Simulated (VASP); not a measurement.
Given:

```
NiSb
1.0
    1.98564    -3.43924     0.00000
    1.98564     3.43924     0.00000
    0.00000     0.00000     5.16129
Ni Sb
2 2
Direct
  0.00000   0.00000   0.50000
  0.00000   0.00000   0.00000
  0.33333   0.66667   0.25000
  0.66667   0.33333   0.75000
```

Calculation: PBE GGA, VASP's PBE PAW potentials (set 64) (plane waves; VASP). Run with 480 eV cut-off, 8×8×6 Γ-centred mesh, first-order Methfessel-Paxton smearing of 0.10 eV, potentials Ni Sb.

Each row applies one change to this cell, which was relaxed at other settings and keeps the small stress of the first row; at a fixed cut-off the stress holds a Pulay part, so it need not integrate to ΔE exactly. Stress is in GPa, positive when the cell is compressed.

```tsv
change	ΔE (meV/atom)	σxx	σyy	σzz	largest shear component, with its sign (GPa)	largest force (eV/Å)
none	0.0	0.12	0.12	0.22	0.00	0.000
uniaxial strain of -3.0 % along z	10.9	2.58	2.58	6.51	0.00	0.000
atom 4 (Sb) moved by -0.200 Å along z	32.6	1.20	1.20	0.70	0.00	1.284
atom 4 (Sb) moved by 0.100 Å along y	7.6	1.54	-0.83	0.65	0.00	0.582
atom 2 (Ni) moved by 0.025 Å along z	0.7	0.12	0.12	0.24	0.00	0.211
atom 1 (Ni) moved by -0.200 Å along z	42.9	1.15	1.15	2.68	0.00	1.743
```

Failed runs are left out, and for metals the shear rows, which the mesh's noise covers.

The compound is NiSb in the NiAs type structure. The run is not spin-polarised, so no magnetic state was tried.
